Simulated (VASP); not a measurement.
```xyz
2
Lattice="2.8800 0.0000 0.0000 0.0000 2.8800 0.0000 0.0000 0.0000 2.8800" Properties=species:S:1:pos:R:3 pbc="T T T"
Cr     0.0000     0.0000     0.0000
Cr     1.4400     1.4400     1.4400
```
Starting moments (μB, in the order of the record's atoms Cr Cr): 1.5 1.5.

Level of theory: PBE GGA, VASP's PBE PAW potentials (set 64) (plane waves; VASP). Run with 400 eV cut-off, 11×11×11 Γ-centred mesh, first-order Methfessel-Paxton smearing of 0.10 eV, potentials Cr_pv.

Energy and stress use the plane-wave basis of the starting cell. The moments were started parallel, and other spin orders were not tried in this run.

**Question.** The ions, cell shape and volume are relaxed. What does this cell relax into?

**Answer.** 
```xyz
2
Lattice="2.8406 0.0000 0.0000 0.0000 2.8406 0.0000 0.0000 0.0000 2.8406" Properties=species:S:1:pos:R:3 pbc="T T T"
Cr     2.8406     2.8406     2.8406
Cr     1.4203     1.4203     1.4203
```
Space group Im-3m (229), at a tolerance of 0.03 Å. The cell ends with 0.00 μB, on the sites 0.00 0.00 μB.

**Question.** How do energy and volume change from the first to the last step?

**Answer.** The energy (σ→0) changes by -15.9 meV/atom and the volume by -4.0 %, in 4 ionic steps.

The crystal is bcc Cr, and the result is its non-magnetic state: the parallel starting moments vanished, and the antiferromagnetic order was not run. This run relaxes it. Symmetry was kept, so distortions that lower it aren't found.
